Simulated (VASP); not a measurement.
**Pd(110) in VASP**

Wanted: what it costs to take an electron out of Pd(110), held as cut.

Main program and level: VASP 6.6.1; LDA; plane waves and PAW (Pd).

## 1. The starting structure

The cell holds 7 atoms: 7 Pd. Cell: a = 3.890 Å, b = 2.751 Å, c = 26.252 Å, α = 90.0°, β = 90.0°, γ = 90.0°. Vacuum lies along c.

## 2. Potential and states of the slab

A static run writes the electrostatic potential without exchange and correlation (LVHAR), which is flat in the vacuum and gives the level to count from. The dipole correction cancels the field that unlike faces would set up across the vacuum.

Contents of INCAR:

```
SYSTEM = Pd
PREC = Normal
ENCUT = 300
EDIFF = 1E-06
NELM = 120
ISMEAR = -1
SIGMA = 0.1
LREAL = .FALSE.
ALGO = Fast
GGA = CA
NBANDS = 54
LASPH = .TRUE.
LORBIT = 11
LWAVE = .FALSE.
LCHARG = .TRUE.
IDIPOL = 3
LDIPOL = .TRUE.
DIPOL = 0.5 0.5 0.5
LVHAR = .TRUE.
LVACPOTAV = .TRUE.
LELF = .TRUE.
NEDOS = 1500
```

Contents of POSCAR:

```
Pd
1.0
    3.8900000000      0.0000000000      0.0000000000
    0.0000000000      2.7506453788      0.0000000000
    0.0000000000      0.0000000000     26.2519361364
Pd
7
Direct
    0.0000000000      0.0000000000      0.3428318564
    0.5000000000      0.5000000000      0.3952212376
    0.0000000000      0.0000000000      0.4476106188
    0.5000000000      0.5000000000      0.5000000000
    0.0000000000      0.0000000000      0.5523893812
    0.5000000000      0.5000000000      0.6047787624
    0.0000000000      0.0000000000      0.6571681436
```

Contents of KPOINTS:

```
Automatic mesh
0
Gamma
14 18 1
0 0 0
```

Contents of KPOINTS_OPT:

```
Line mode
14
Line-mode
Reciprocal
  0.00000000   0.00000000   0.00000000 GAMMA
 -0.50000000   0.00000000   0.00000000 X

 -0.50000000   0.00000000   0.00000000 X
 -0.50000000  -0.50000000   0.00000000 S

 -0.50000000  -0.50000000   0.00000000 S
  0.00000000  -0.50000000   0.00000000 Y

  0.00000000  -0.50000000   0.00000000 Y
  0.00000000   0.00000000   0.00000000 GAMMA

  0.00000000   0.00000000   0.00000000 GAMMA
 -0.50000000  -0.50000000   0.00000000 S
```

PAW data sets: Pd (LDA family, release 64).

On the command line:

```bash
$ mpirun -np 2 vasp_std
```

The program printed:

```text
[banner, memory and clock lines left out]
running    2 mpi-ranks, on    1 nodes
 distrk:  each k-point on    2 cores,    1 groups
 distr:  one band on    1 cores,    2 groups

 POSCAR found type information on POSCAR Pd
 POSCAR found :  1 types and       7 ions
 LDA part: xc-table for (Slater(with rela. corr.)+CA(PZ))
 , standard interpolation
 POSCAR, INCAR and KPOINTS ok, starting setup
 FFT: planning ... GRIDC
 FFT: planning ... GRID_SOFT
 FFT: planning ... GRID
 WAVECAR not read
 entering main loop
       N       E                     dE             d eps       ncg     rms          rms(c)
DAV:   1     0.307450380229E+03    0.30745E+03   -0.24001E+04  9128   0.724E+02
DAV:   2    -0.334514705737E+02   -0.34090E+03   -0.32109E+03  9844   0.208E+02
DAV:   3    -0.445577029572E+02   -0.11106E+02   -0.10803E+02  9852   0.376E+01
DAV:   4    -0.447565171968E+02   -0.19881E+00   -0.19874E+00 11658   0.498E+00
DAV:   5    -0.447594711752E+02   -0.29540E-02   -0.29539E-02 10626   0.556E-01    0.189E+01
RMM:   6    -0.428299089211E+02    0.19296E+01   -0.53198E+00  9036   0.102E+01    0.990E+00
RMM:   7    -0.458698978714E+02   -0.30400E+01   -0.22988E+00 10020   0.526E+00    0.138E+01
RMM:   8    -0.430091547529E+02    0.28607E+01   -0.21958E+00 10107   0.599E+00    0.676E+00
RMM:   9    -0.428428506463E+02    0.16630E+00   -0.74139E-01  9078   0.332E+00    0.482E+00
RMM:  10    -0.426132728841E+02    0.22958E+00   -0.22823E-01  9266   0.201E+00    0.135E+00
RMM:  11    -0.425985464481E+02    0.14726E-01   -0.32788E-02  9282   0.720E-01    0.917E-01
RMM:  12    -0.425918508437E+02    0.66956E-02   -0.48183E-03  9603   0.289E-01    0.414E-01
RMM:  13    -0.425908467068E+02    0.10041E-02   -0.17745E-03 10022   0.161E-01    0.179E-01
RMM:  14    -0.425908935097E+02   -0.46803E-04   -0.42226E-04 10133   0.831E-02    0.594E-02
RMM:  15    -0.425913083740E+02   -0.41486E-03   -0.16606E-04 10453   0.437E-02    0.822E-02
RMM:  16    -0.425916096329E+02   -0.30126E-03   -0.89365E-05 10591   0.366E-02    0.427E-02
RMM:  17    -0.425920639109E+02   -0.45428E-03   -0.11256E-04 10903   0.302E-02    0.470E-02
RMM:  18    -0.425922249494E+02   -0.16104E-03   -0.24249E-05 10571   0.177E-02    0.980E-03
RMM:  19    -0.425923512791E+02   -0.12633E-03   -0.11505E-05 10054   0.100E-02    0.161E-02
RMM:  20    -0.425923933923E+02   -0.42113E-04   -0.29779E-06  8441   0.541E-03    0.432E-03
RMM:  21    -0.425924172062E+02   -0.23814E-04   -0.10602E-06  8004   0.252E-03    0.247E-03
RMM:  22    -0.425924220579E+02   -0.48518E-05   -0.60330E-07  7814   0.198E-03    0.120E-03
RMM:  23    -0.425924262060E+02   -0.41481E-05   -0.12844E-07  6631   0.117E-03    0.127E-03
RMM:  24    -0.425924302529E+02   -0.40469E-05   -0.55512E-08  5364   0.865E-04    0.619E-04
RMM:  25    -0.425924324319E+02   -0.21790E-05   -0.41872E-08  5612   0.885E-04    0.489E-04
RMM:  26    -0.425924332828E+02   -0.85097E-06   -0.83168E-09  4358   0.633E-04
|                                                                             |
|           W    W    AA    RRRRR   N    N  II  N    N   GGGG   !!!           |
|           W    W   A  A   R    R  NN   N  II  NN   N  G    G  !!!           |
|           W    W  A    A  R    R  N N  N  II  N N  N  G       !!!           |
|           W WW W  AAAAAA  RRRRR   N  N N  II  N  N N  G  GGG   !            |
|           WW  WW  A    A  R   R   N   NN  II  N   NN  G    G                |
|           W    W  A    A  R    R  N    N  II  N    N   GGGG   !!!           |
|                                                                             |
|     Did not find any points to average over, which means that no vacuum     |
|     field-free region was found. Please increase the size of  your cell     |
|     in the dimension of the dipole correction to obtain accurate            |
|     workfunction values.                                                    |
|                                                                             |

   1 F= -.42592433E+02 E0= -.42351047E+02  d E =-.482772E+00
 Start KPOINTS_OPT (optional k-point list driver)
k-point batch [1-70\70]
       N       E                     dE             ncg
DAV:   1     0.139387704648E+05   -0.78548E+05     7928
DAV:   2    -0.950804518631E+04   -0.23447E+05     8640
DAV:   3    -0.102756562987E+05   -0.76761E+03     8620
DAV:   4    -0.102884536980E+05   -0.12797E+02    10200
DAV:   5    -0.102886285704E+05   -0.17487E+00     9068
DAV:   6    -0.102886370939E+05   -0.85235E-02    10968
DAV:   7    -0.102886372607E+05   -0.16680E-03     8108
DAV:   8    -0.102886372689E+05   -0.82083E-05     5790
DAV:   9    -0.102886372695E+05   -0.58646E-06     5046
```

It took 2.2 min on 2 MPI ranks of AMD EPYC 9R45, shared host; peak memory 0.77 GiB.

Lines that name or quote the potential files are left out of all logs, and their timing lines are given in words.

OUTCAR, selected parts (step 2):

```text
ion  position               nearest neighbor table
   1  0.000  0.000  0.343-   2 2.75   2 2.75   2 2.75   2 2.75   3 2.75
   2  0.500  0.500  0.395-   1 2.75   3 2.75   1 2.75   3 2.75   1 2.75   3 2.75   1 2.75   3 2.75
                             4 2.75
   3  0.000  0.000  0.448-   2 2.75   4 2.75   2 2.75   4 2.75   2 2.75   4 2.75   2 2.75   4 2.75
                             1 2.75   5 2.75
   4  0.500  0.500  0.500-   3 2.75   5 2.75   3 2.75   5 2.75   3 2.75   5 2.75   3 2.75   5 2.75
                             2 2.75   6 2.75
   5  0.000  0.000  0.552-   4 2.75   6 2.75   4 2.75   6 2.75   4 2.75   6 2.75   4 2.75   6 2.75
                             3 2.75   7 2.75
   6  0.500  0.500  0.605-   5 2.75   7 2.75   5 2.75   7 2.75   5 2.75   7 2.75   5 2.75   7 2.75
                             4 2.75
   7  0.000  0.000  0.657-   6 2.75   6 2.75   6 2.75   6 2.75   5 2.75

  LATTYP: Found a simple orthorhombic cell.
 ALAT       =     2.7506453788
 B/A-ratio  =     1.4142135624
 C/A-ratio  =     9.5439187977

 Subroutine GETGRP returns: Found  8 space group operations
 (whereof  8 operations were pure point group operations)

The static configuration has the point symmetry D_2h.

 Found     80 irreducible k-points:

   k-points           NKPTS =     80   k-points in BZ     NKDIM =     80   number of bands    NBANDS=     54

   dimension x,y,z NGX =    16 NGY =   12 NGZ =  112
   dimension x,y,z NGXF=    32 NGYF=   24 NGZF=  224

   ENCUT  =  300.0 eV  22.05 Ry    4.70 a.u.   5.49  3.88 37.07*2*pi/ulx,y,z

   NELECT =      70.0000    total number of electrons

 k-points in reciprocal lattice and weights: Automatic mesh
   0.00000000  0.00000000  0.00000000       0.004
   0.07142857  0.00000000  0.00000000       0.008
   0.14285714  0.00000000  0.00000000       0.008
   0.21428571  0.00000000  0.00000000       0.008
   0.28571429  0.00000000  0.00000000       0.008
   0.35714286  0.00000000  0.00000000       0.008
   0.42857143  0.00000000  0.00000000       0.008
   0.50000000  0.00000000  0.00000000       0.004
   0.00000000  0.05555556  0.00000000       0.008
[...]
0.42857143  0.50000000  0.00000000       0.008
   0.50000000  0.50000000  0.00000000       0.004

 dipolmoment           0.000000      0.000000      0.000000 electrons x Angstroem

 average (electrostatic) potential at core
       1 -79.5912       2 -80.1619       3 -80.3001       4 -80.2073       5 -80.3001
       6 -80.1619       7 -79.5912

 E-fermi :   0.2128

 k-point     1 :       0.0000    0.0000    0.0000
  band No.  band energies     occupation
    ...
     33      -0.1936      1.96622
     34      -0.1667      1.95604
     35       0.0908      1.54416
     36       0.0992      1.51406
     37       0.2619      0.75920
     38       0.4520      0.16760
     39       0.8433      0.00365
     40       2.5199      0.00000
     41       4.3735      0.00000
     42       4.4166      0.00000
    ...

 k-point     2 :       0.0714    0.0000    0.0000
  band No.  band energies     occupation
    ...
     33      -0.1621      1.95402
     34      -0.0829      1.90122
     35       0.0408      1.69633
     36       0.0734      1.60243
     37       0.2844      0.65676
     38       0.4204      0.22292
     39       0.8516      0.00336
     40       2.5324      0.00000
     41       4.0508      0.00000
     42       4.4351      0.00000
    ...

 k-point     3 :       0.1429    0.0000    0.0000
  band No.  band energies     occupation
    ...
     33      -0.1545      1.95045
     34      -0.0977      1.91419
     35       0.0349      1.71110
     36       0.0423      1.69249
     37       0.3150      0.52946
     38       0.3377      0.44566
     39       0.8786      0.00256
     40       2.5709      0.00000
     41       3.2657      0.00000
     42       4.4664      0.00000
    ...

  Total       -8.0241210     -8.9298961     -5.4759735     -0.0000000      0.0000000      0.0000000
  in kB      -45.7680605    -50.9344293    -31.2339114     -0.0000000      0.0000000      0.0000000
  external PRESSURE =     -42.6454671 kB  Pullay stress =       0.0000000 kB

  energy-cutoff  :      300.00
  volume of cell :      280.90
      direct lattice vectors                 reciprocal lattice vectors
     3.890000000  0.000000000  0.000000000     0.257069409  0.000000000  0.000000000
     0.000000000  2.750645379  0.000000000     0.000000000  0.363551044  0.000000000
     0.000000000  0.000000000 26.251936136     0.000000000  0.000000000  0.038092428

 POSITION                                       TOTAL-FORCE (eV/Angst)
 -----------------------------------------------------------------------------------
      0.00000      0.00000      9.00000        -0.000000     -0.000000      0.925366
      1.94500      1.37532     10.37532         0.000000     -0.000000     -0.383532
      0.00000      0.00000     11.75065         0.000000     -0.000000     -0.076570
      1.94500      1.37532     13.12597         0.000000     -0.000000      0.000000
      0.00000      0.00000     14.50129         0.000000      0.000000      0.076570
      1.94500      1.37532     15.87661         0.000000     -0.000000      0.383532
      0.00000      0.00000     17.25194         0.000000     -0.000000     -0.925366
 -----------------------------------------------------------------------------------
    total drift:                                0.000000      0.000000      0.000000

  FREE ENERGIE OF THE ION-ELECTRON SYSTEM (eV)
  ---------------------------------------------------
  free  energy   TOTEN  =       -42.5924332828 eV

  energy  without entropy=      -42.1096613064  energy(sigma->0) =      -42.35104729

 vacuum level on the upper side and lower side of the slab         5.424         5.424

 total charge
# of ion       s       p       d       tot
------------------------------------------
    1        0.433   0.270   8.505   9.208
    2        0.485   0.453   8.424   9.362
    3        0.491   0.488   8.432   9.411
    4        0.493   0.482   8.453   9.428
    5        0.491   0.488   8.432   9.411
    6        0.485   0.453   8.424   9.362
    7        0.433   0.270   8.505   9.208
--------------------------------------------------
tot          3.312   2.904  59.174  65.389

[... 3 further parts left out ...]
```

This step gave:

```yaml
electronic_cycles: 26
electrons: 70
free_energy_toten: -42.59 eV
energy_at_zero_smearing: -42.35 eV
fermi_energy: 0.2128 eV
labelled_metallic_from_the_levels_on_this_mesh: yes
dos_at_the_fermi_level: 15.45 states/eV/cell
dipole_moment: 0, 0, 0 e·Å
vacuum_levels: 5.448, 5.448 eV
work_functions_of_the_upper_and_lower_face: 5.235, 5.235 eV
```

Electronic bands along the path, in eV, zero at the Fermi level; # counts the bands kept:

```csv
point,#33,#34,#35,#36,#37,#38,#39,#40
Γ,-0.41,-0.38,-0.12,-0.11,0.05,0.24,0.63,2.31
0.46 of the way,-0.49,-0.38,-0.18,-0.07,0.03,0.10,0.73,1.86
X,-0.31,-0.16,-0.11,-0.04,0.00,0.05,0.17,0.59
0.54 of the way,-0.59,-0.43,-0.27,0.68,0.87,1.74,2.13,2.97
S,0.05,0.14,0.17,1.85,1.99,3.79,4.07,5.92
0.54 of the way,0.10,0.15,0.16,2.28,2.38,3.12,3.37,4.26
Y,0.15,0.16,0.22,2.41,2.44,2.74,2.88,3.19
0.46 of the way,-0.48,-0.36,-0.06,-0.06,0.13,0.23,1.59,3.57
Γ,-0.41,-0.38,-0.12,-0.11,0.05,0.24,0.63,2.31
0.46 of the way,-0.36,-0.20,-0.08,-0.07,-0.04,0.59,2.10,3.84
S,0.05,0.14,0.17,1.85,1.99,3.79,4.07,5.92
```

The density of states has structure finer than the step of the table below, so its rows give means over 1 eV, whole bins alone (the curve runs from -7.83 to 7.94 eV). Peaks (eV: height): total -4.3: 12.3, -2.5: 17.4, -0.2: 18.3; Pd s -4.9: 1.39, 2.4: 0.310; Pd p -2.4: 0.875, 4.2: 1.03, 5.4: 0.755, 7.4: 0.638; Pd d -2.5: 15.2, -0.2: 17.1.

Means over bins of 0.057 eV. Table of density of states by energy, zero at the Fermi level; means over each step; values in states/eV/cell:

```csv
energy (eV),total,Pd s,Pd p,Pd d
-7,0.135,0.0977,0.00534,0.00108
-6,0.617,0.381,0.0509,0.0566
-5,6.68,1.14,0.315,4.55
-4,10.8,0.722,0.569,8.67
-3,14.2,0.403,0.713,12.1
-2,14.4,0.285,0.699,12.5
-1,14.4,0.176,0.402,13.1
0,12.3,0.209,0.256,11.4
1,2.03,0.284,0.369,1.000
2,1.95,0.274,0.544,0.704
3,2.22,0.287,0.704,0.615
4,2.39,0.248,0.863,0.576
5,2.15,0.183,0.720,0.456
6,2.86,0.172,0.693,0.388
7,3.45,0.322,0.559,0.423
```

The planar average of the electrostatic potential oscillates, so the rows of the table below give means over windows of 1.41 Å about each position, cut where the curve ends. Its maxima inside the range that stand out by 2 % of the span (Å: eV): 9.7: -7.73, 11.0: -8.09, 12.4: -8.10, 13.8: -8.10, 15.2: -8.09, 16.5: -7.73. Its minima: 9.0: -10.7, 10.4: -11.2, 11.7: -11.4, 13.1: -11.4, 14.5: -11.4, 15.8: -11.2, 17.2: -10.7.

Zero at the Fermi level. Table of planar average of the electrostatic potential by height; means over each step:

```csv
height (Å),planar average of the electrostatic potential (eV)
0.70,5.24
2.11,5.24
3.52,5.24
4.93,5.23
6.34,5.19
7.75,2.92
9.16,-8.64
10.57,-9.53
11.98,-9.64
13.39,-9.65
14.80,-9.64
16.21,-9.41
17.62,-5.44
19.03,4.79
20.44,5.23
21.85,5.24
23.26,5.24
24.67,5.24
26.08,5.24
```

Density of states in the PAW spheres, an atom over height of the layer and energy from the Fermi level.

Ten even steps from '_' (0.00 states/eV) to '@' (2.95 states/eV), each cell a mean:
```
..............
##**********##
@@##**##**##@@
@@++==++==++@@
%%++**++**++%%
%%++++==++++%%
##++++==++++##
##############
**####%%####**
++##++**++##++
--**======**--
::++++==++++::
::++##++##++::
..==******==..
__::--==--::__
____......____
______________
______________
______________
______________
______________
______________
```
Columns: height of the layer (Å) from 9 to 17.3; rows upwards: energy from the Fermi level (eV) from -7.9 to 0.5.

Force by atom:

```csv
atom,x (eV/Å),y (eV/Å),z (eV/Å),size
Pd1,0.000,0.000,0.925,0.925
Pd2,0.000,0.000,-0.384,0.384
Pd3,0.000,0.000,-0.077,0.077
Pd4,0.000,0.000,0.000,0.000
Pd5,0.000,0.000,0.077,0.077
Pd6,0.000,0.000,0.384,0.384
Pd7,0.000,0.000,-0.925,0.925
```

Electrostatic potential energy in the ca plane at fractional y = 0.000, with atoms of Pd within 0.2 Å of it. With pseudopotentials it is smooth inside the atoms' cores, unlike the true potential.

Ten even steps from '0' (-64 eV) to '9' (5 eV), each cell a mean:
```
99999720016995100389830015896200279999999999
99999963358998533699973348998533689999999999
99999998899999988999998889999988999999999999
99999999999999999999999999999999999999999999
99999999999999999999999999999999999999999999
99999999999999999999999999999999999999999999
99999999999999999999999999999999999999999999
99999986679999766899986679999766899999999999
99999841137996201589851026997311489999999999
99999720015984000279720004896100169999999999
```
Columns run along c (16.0 Å, from fractional 0.24 to 0.85 of the cell; values clipped at the 3rd and 97th percentile), rows up along a (3.9 Å). Atoms in or near the plane, at fractional coordinates: Pd at (0.34, 0.00), Pd at (0.45, 0.00), Pd at (0.55, 0.00), Pd at (0.66, 0.00).

Valence density in the ca plane at fractional y = 0.000, with atoms of Pd within 0.2 Å of it. It is the smooth field of the valence electrons, not physical close to the nuclei.

Values in e/Å³, 6 rows by 16 columns, each cell a mean:
```
0.0 0.1 2.3 1.9 0.4 2.9 1.1 0.7 3.1 0.6 1.3 2.8 0.2 0.0 0.0 0.0
0.0 0.0 0.3 0.4 0.2 0.5 0.3 0.3 0.5 0.3 0.3 0.4 0.1 0.0 0.0 0.0
0.0 0.0 0.1 0.2 0.2 0.2 0.2 0.2 0.1 0.2 0.2 0.1 0.0 0.0 0.0 0.0
0.0 0.0 0.1 0.2 0.2 0.2 0.2 0.2 0.2 0.2 0.2 0.1 0.0 0.0 0.0 0.0
0.0 0.1 0.7 0.7 0.3 0.9 0.5 0.3 1.0 0.3 0.5 0.9 0.1 0.0 0.0 0.0
0.0 0.1 3.0 2.5 0.5 3.8 1.5 0.9 4.0 0.8 1.6 3.8 0.3 0.0 0.0 0.0
```
Columns run along c (16.0 Å, from fractional 0.24 to 0.85 of the cell), rows up along a (3.9 Å). Atoms in or near the plane, at fractional coordinates: Pd at (0.34, 0.00), Pd at (0.45, 0.00), Pd at (0.55, 0.00), Pd at (0.66, 0.00).

ELF in the ca plane at fractional y = 0.000, with atoms of Pd within 0.2 Å of it. It is the smooth field of the valence electrons, not physical close to the nuclei.

Ten even steps from '0' (0.00) to '9' (0.33), each cell a mean:
```
00234651027767300377761015668400265323000000
00223565577666755766676567667755664239000000
00222356776776677667667776676777643280000000
00442234566666555566665556666654321140000000
00211123466666544566664455666654321150000000
00231234566666544566665456666654321240000000
00652345666666666667766666667665532230000000
01713467787666777767667777666877754231000000
00723662137767411576762126667521465312000000
00034640016766200277750004778300165310000000
```
Columns run along c (16.0 Å, from fractional 0.24 to 0.85 of the cell), rows up along a (3.9 Å). Atoms in or near the plane, at fractional coordinates: Pd at (0.34, 0.00), Pd at (0.45, 0.00), Pd at (0.55, 0.00), Pd at (0.66, 0.00).

Only the dipole across the slab is computed (IDIPOL = 3); zeros along the plane are no results.

The map of layer states is cut here 0.5 eV above the Fermi level, so it leaves out the states above that.

The vacuum level lies 5.24 eV above the Fermi level at the upper face; both faces agree, as the slab has next to no dipole.

The program found no field-free point at its default tolerance, and its printed vacuum level lies off the flat part of the planar average, by -0.02 eV at the upper face; the levels here are read from the flat part.

On this mesh the fine structure of the density of states is sampling noise, and high empty states may be cut by the number of bands.

[end of part 1 of 3]

[Lines on the potential files, build, host, timing and source positions are cut from VASP's logs without a mark.]

[Logs are printed without paths, hosts, clocks, repeated set-up lines and the standing remarks that a program may print on its own settings, such as how far it seeks lower states.]

[Hosts, paths, dates, database ids (printed as entryN), source tags and the programs' standing remarks are cut or masked in the printed files.]

[In band tables of VASP the shares of atoms and orbitals are scaled to a sum of 1 inside the atoms' spheres.]

[Runs that stopped without an error message from VASP are left out.]
